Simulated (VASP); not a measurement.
A VASP calculation is set up with these files.

### INCAR
```
# general
SYSTEM = Li3P
PREC   = Accurate
ENCUT  = 400   # plane-wave cut-off (eV)
LREAL  = F   # projection in real space or not
LASPH  = T

# electronic loop
EDIFF  = 1E-6   # SCF stop (eV)
NELM   = 100   # most electronic steps
ALGO   = Normal   # blocked Davidson

# smearing
ISMEAR = 0   # Gaussian
SIGMA  = 0.01

# ions
ISIF   = 2

# output
LWAVE  = F
LCHARG = F
```

File POSCAR:
```
Li3P
1
    4.1218050000     0.0000000000     0.0000000000
   -2.0609020000     3.5695880000     0.0000000000
    0.0000000000     0.0000000000     7.3727230000
Li P
6 2
Direct
 -0.0007740000   0.0017550000   0.2520320000
 -0.0063500000   0.0112260000   0.7551700000
  0.3367130000   0.6557360000   0.5771940000
  0.6797270000   0.3455480000   0.4079970000
  0.6632800000   0.3262240000   0.0852470000
  0.3382600000   0.6647650000   0.9233950000
  0.3248770000   0.6456260000   0.2487840000
  0.6642650000   0.3491210000   0.7501800000
```

### KPOINTS
```
Automatic mesh
0
Gamma
5 5 3
0 0 0
```

POTCAR, in this order: Li_sv P (LDA.64 set). Program: vasp_std.

Translate this LDA calculation to the unnamed code.

One equivalent input (not run):
Unnamed-code input:
```yaml
crystal:
  lattice:
    - [4.1218050, 0.0000000, 0.0000000]
    - [-2.0609020, 3.5695880, 0.0000000]
    - [0.0000000, 0.0000000, 7.3727230]
  atoms:
    - { symbol: Li, position: [-0.0007740, 0.0017550, 0.2520320] }
    - { symbol: Li, position: [-0.0063500, 0.0112260, 0.7551700] }
    - { symbol: Li, position: [0.3367130, 0.6557360, 0.5771940] }
    - { symbol: Li, position: [0.6797270, 0.3455480, 0.4079970] }
    - { symbol: Li, position: [0.6632800, 0.3262240, 0.0852470] }
    - { symbol: Li, position: [0.3382600, 0.6647650, 0.9233950] }
    - { symbol: P, position: [0.3248770, 0.6456260, 0.2487840] }
    - { symbol: P, position: [0.6642650, 0.3491210, 0.7501800] }
kpoints:
  mp_grid: { grid: [5, 5, 3] }
hamiltonian:
  xc: lda
  pseudopotentials: { kind: paw }
scf:
  occupations: { method: gaussian, width: 0.01 }
  max_iter: 100
output: { forces: true, stress: true, eigenvalues: true }
```
The two are equivalent in intent, not identical: each code has its own PAW files, so the cut-off isn't converted (ENCUT is set for VASP's; basis.ecutwfc is left out, and the unnamed code then takes the one that its files recommend); the unnamed code stops its SCF on the density residual and VASP on the energy change (EDIFF); the unnamed code's lda is the Perdew-Wang form, while the LDA potentials of VASP carry Perdew-Zunger's.

The structure comes from a computed database's Li3P entry (P6_3/mmc); how it stands against other phases isn't given here. The cell was not relaxed at this level, atoms are displaced from their ideal sites.
